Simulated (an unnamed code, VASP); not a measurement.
**BeBPd3: VASP beside the unnamed code**

INCAR

```
SYSTEM = BeBPd3
PREC     = Accurate       ! precision mode
ENCUT    = 600            ! plane-wave cutoff, eV
EDIFF    = 1E-6           ! SCF threshold, eV
ISMEAR   = 0              ! smearing method
SIGMA    = 0.1            ! smearing width, eV
LREAL    = .False.        ! projectors in reciprocal space
LASPH    = .True.         ! aspherical terms in the spheres
NELM     = 100            ! most SCF steps
ALGO     = Normal         ! electronic algorithm
ISIF     = 3              ! what is computed and relaxed
LWAVE    = .False.        ! write WAVECAR
LCHARG   = .False.        ! write CHGCAR
GGA      = PE             ! functional
IBRION   = 2              ! ionic algorithm
NSW      = 100            ! ionic steps
EDIFFG   = -0.05          ! ionic threshold
```

The input KPOINTS:

```
Automatic mesh
0
Gamma
  6 6 6
  0 0 0
```

Contents of POSCAR:

```
BeBPd3
1.0
    3.8739625875      0.0000000000      0.0000000000
    0.0000000000      3.8739625875      0.0000000000
    0.0000000000      0.0000000000      3.8739625875
Be B Pd
1 1 3
Direct
    0.5000000000      0.5000000000      0.5000000000
    0.0000000000      0.0000000000      0.0000000000
    0.5000000000      0.0000000000      0.0000000000
    0.0000000000      0.5000000000      0.0000000000
    0.0000000000      0.0000000000      0.5000000000
```

Input for the unnamed code:

```yaml
crystal:
  lattice:
    - [3.8739625875, 0.0, 0.0]
    - [0.0, 3.8739625875, 0.0]
    - [0.0, 0.0, 3.8739625875]
  atoms:
    - { symbol: Be, position: [0.5, 0.5, 0.5] }
    - { symbol: B, position: [0.0, 0.0, 0.0] }
    - { symbol: Pd, position: [0.5, 0.0, 0.0] }
    - { symbol: Pd, position: [0.0, 0.5, 0.0] }
    - { symbol: Pd, position: [0.0, 0.0, 0.5] }
basis:
  ecutwfc: 420
kpoints:
  mp_grid: { grid: [6, 6, 6] }
hamiltonian:
  xc: pbe
scf:
  occupations: { method: gaussian, width: 0.1 }
output:
  forces: true
  stress: true
  eigenvalues: true
relax:
  adjacent_minimum: "off"
  f_tol: 0.05
  max_steps: 80
  cell: { stress_tol: 0.5 }
```

The cell comes from a database or a generator and needn't be the stable form of this composition.

Alike in both runs: task relaxation of cell and atoms; functional PBE; k mesh 6 × 6 × 6; occupations gaussian, width 0.1 eV; no spin polarisation.

```csv
,VASP,unnamed code
version,VASP 6.6.1,unnamed code
potentials or method,"VASP PAW PBE potentials, release 64 (Be, B, Pd)","scalar-relativistic, plane waves, PAW"
plane-wave cutoff (eV),600,420
valence electrons in the cell,35,59
```

```csv
,VASP,unnamed code,unnamed code less VASP
"gap on the k mesh at the Fermi level, each at its own relaxed structure (eV)",none,none,-
relaxed volume (Å³/atom),13.71,13.66,-0.046
relaxed cell length with the largest relative difference (Å),4.093,4.088,-0.0046
energy change over the relaxation (meV/atom),-210,-208,+1.6
```

A gap of «none» marks a metal or a gap that the smearing closes. The two sets of potentials don't hold the same shells in valence.

Caveats: the volume moved by over 15 % (VASP).
